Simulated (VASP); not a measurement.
Level of theory: PBE GGA, VASP's PBE PAW potentials (set 64) (plane waves; VASP).

The input files of a VASP run:

POSCAR:
```
C
2.460
  0.5000000000  -0.8660252033   0.0000000000
  0.5000000000   0.8660252033   0.0000000000
  0.0000000000   0.0000000000   4.3642276423
C
4
direct
  0.0000000000   0.0000000000   0.2500000000
  0.0000000000   0.0000000000   0.7500000000
  0.3333330000   0.6666670000   0.2500000000
  0.6666670000   0.3333330000   0.7500000000
```

**INCAR**
```
SYSTEM = C
PREC = Normal; ENCUT = 500; LREAL = .FALSE.
LASPH = .TRUE.; NBANDS = 1460
EDIFF = 1E-8; NELM = 1; ALGO = Exact
ISMEAR = -1; SIGMA = 0.1
GGA = PE
LWAVE = .TRUE.; LCHARG = .FALSE.
LOPTICS = .FALSE.
```

**KPOINTS**
```
kpoints
0
Gamma
  6 6 2
0 0 0
```

POTCAR, in this order: C_GW_new (PBE.64 set). Program: vasp_std. Read from the step before: WAVECAR.

What VASP printed:

OSZICAR:
```
       N       E                     dE             d eps       ncg     rms          rms(c)
DIA:   1    -0.368390489620E+02   -0.36839E+02    0.00000E+00     0   0.000E+00
   1 F= -.36839049E+02 E0= -.36823666E+02  d E =-.307657E-01
```

File OUTCAR:
```
 val. band max:        2.5822112636   @ k =   0.3333   0.3333   0.5000

 cond. band min:       2.5823440046   @ k =   0.3333   0.3333   0.0000



 k-point     1 :       0.0000    0.0000    0.0000
  band No.  band energies     occupation
      1     -17.0014      2.00000
      2     -16.9990      2.00000
      3      -5.1231      2.00000
      4      -5.0402      2.00000
      5      -0.4734      2.00000
      6      -0.4732      2.00000
      7      -0.4732      2.00000
      8      -0.4730      2.00000
      9       5.2489      0.00000
     10       7.0186      0.00000
     11       9.0751      0.00000
     12      10.9409      0.00000
     13      10.9409      0.00000
     14      10.9410      0.00000
     15      10.9410      0.00000
     16      13.1164      0.00000
     17      14.1093      0.00000
     18      14.1103      0.00000
     19      15.2527      0.00000
     20      15.2560      0.00000
     21      17.4988      0.00000
     22      22.5369      0.00000
     23      25.1648      0.00000
     24      25.1786      0.00000
     25      28.4407      0.00000
     26      30.7916      0.00000
     27      30.7917      0.00000
     28      30.9040      0.00000
     29      30.9041      0.00000
     30      31.4743      0.00000
     31      34.1555      0.00000
     32      34.1555      0.00000
     33      34.4628      0.00000
     34      34.4628      0.00000
     35      35.4626      0.00000
     36      37.3175      0.00000
     37      37.3176      0.00000
     38      37.5983      0.00000
     39      37.5984      0.00000
     40      38.0941      0.00000
     41      38.5572      0.00000
     42      39.0646      0.00000
     43      39.2526      0.00000
     44      39.9944      0.00000
     45      39.9944      0.00000
     46      40.3809      0.00000
     47      40.3809      0.00000
     48      41.4641      0.00000
     49      41.4643      0.00000
     50      41.8133      0.00000
     51      42.1560      0.00000
     52      42.1560      0.00000
...
```

This step starts from the orbitals of the step before and diagonalises the Hamiltonian once, to get many empty bands.

The compound is C in the graphite structure. This cell is one point of a scan of the layer spacing: c is stretched to 1.6 times its reference value, with a held at 2.46 Å, so the layers are much farther apart than in real graphite. The k-mesh is coarse (spacing up to 0.49 per Å, 2π included), so the numbers may not be converged in it.
